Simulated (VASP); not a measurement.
Computed with LDA (Ceperley-Alder, Perdew-Zunger), VASP's LDA PAW potentials (set 64) (plane waves; VASP).

A VASP calculation is set up with these files.

**POSCAR**
```
InAs
1.0
  5.8966088995   0.0000000000   0.0000000000
  0.0000000000   4.1844185395   0.0000000000
  0.0000000000   0.0000000000   4.3392684004
In As
2 2
direct
  0.0034156028   0.0000000000   0.0000000000
  0.5034156028   0.5000000000   0.5000000000
  0.2465843972   0.0000000000   0.5000000000
  0.7465843972   0.5000000000   0.0000000000
```

INCAR:
```
# general
SYSTEM              = InAs
PREC                = Accurate
ENCUT               = 500
LREAL               = F
LASPH               = T

# electronic loop
EDIFF               = 1E-6
NELM                = 100
ALGO                = Normal
LMAXMIX             = 4

# smearing
ISMEAR              = 1
SIGMA               = 0.1

# ions
IBRION              = 2
NSW                 = 30
ISIF                = 3
EDIFFG              = -0.01

# output
LWAVE               = F
LCHARG              = F

# other
LATTICE_CONSTRAINTS = .FALSE. .FALSE. .TRUE.
```

KPOINTS:
```
Automatic mesh
0
Gamma
5 7 7
0 0 0
```

POTCAR, in this order: In_d As (LDA.64 set). Program: vasp_std.

The resulting files:

File OSZICAR:
```
       N       E                     dE             d eps       ncg     rms          rms(c)
DAV:   1     0.295949819489E+03    0.29595E+03   -0.16342E+04  2112   0.177E+03
DAV:   2     0.118294571365E+02   -0.28412E+03   -0.27940E+03  2136   0.415E+02
DAV:   3    -0.175148754940E+02   -0.29344E+02   -0.29002E+02  2644   0.151E+02
DAV:   4    -0.186220841060E+02   -0.11072E+01   -0.11058E+01  2480   0.319E+01
DAV:   5    -0.186779416777E+02   -0.55858E-01   -0.55853E-01  3244   0.636E+00    0.708E+00
DAV:   6    -0.181072327778E+02    0.57071E+00   -0.11019E+00  2916   0.158E+01    0.381E+00
DAV:   7    -0.180298384127E+02    0.77394E-01   -0.46446E-01  3270   0.490E+00    0.866E-01
DAV:   8    -0.180220469155E+02    0.77915E-02   -0.49138E-02  3210   0.292E+00    0.481E-01
DAV:   9    -0.180215290080E+02    0.51791E-03   -0.27520E-03  3270   0.679E-01    0.242E-01
DAV:  10    -0.180214866706E+02    0.42337E-04   -0.61303E-04  3184   0.341E-01    0.879E-02
DAV:  11    -0.180214752890E+02    0.11382E-04   -0.26648E-04  2864   0.255E-01    0.357E-02
DAV:  12    -0.180214717747E+02    0.35143E-05   -0.17554E-05  2812   0.359E-02    0.983E-03
DAV:  13    -0.180214718439E+02   -0.69225E-07   -0.24998E-06  1996   0.100E-02
   1 F= -.18021472E+02 E0= -.18021408E+02  d E =-.180215E+02
```

OUTCAR:
```
------------------------ aborting loop because EDIFF is reached ----------------------------------------
  FORCE on cell =-STRESS in cart. coord.  units (eV):
  Direction    XX          YY          ZZ          XY          YZ          ZX
  --------------------------------------------------------------------------------------
  Total        1.3115387      1.7921895     -0.0231756      0.0000000      0.0000000      0.0000000
  in kB       19.6262680     26.8188744     -0.3468067      0.0000000      0.0000000      0.0000000
  external PRESSURE =      15.3661119 kB  Pullay stress =       0.0000000 kB
  volume of cell :      107.07
      direct lattice vectors                 reciprocal lattice vectors
     5.896608900  0.000000000  0.000000000     0.169588999  0.000000000  0.000000000
     0.000000000  4.184418540  0.000000000     0.000000000  0.238981830  0.000000000
     0.000000000  0.000000000  4.339268400     0.000000000  0.000000000  0.230453594
  FREE ENERGIE OF THE ION-ELECTRON SYSTEM (eV)
  ---------------------------------------------------
  free  energy   TOTEN  =       -18.0214718439 eV

  energy  without entropy=      -18.0212796836  energy(sigma->0) =      -18.02140779

 reached required accuracy - stopping structural energy minimisation
```
(Selected blocks of OUTCAR.)

The compound is InAs in the zinc blende structure. This is a bulk cell without a surface, strained like a (110) film: by about -2 % along each of the first two axes, which are held fixed, while the third is free to relax.
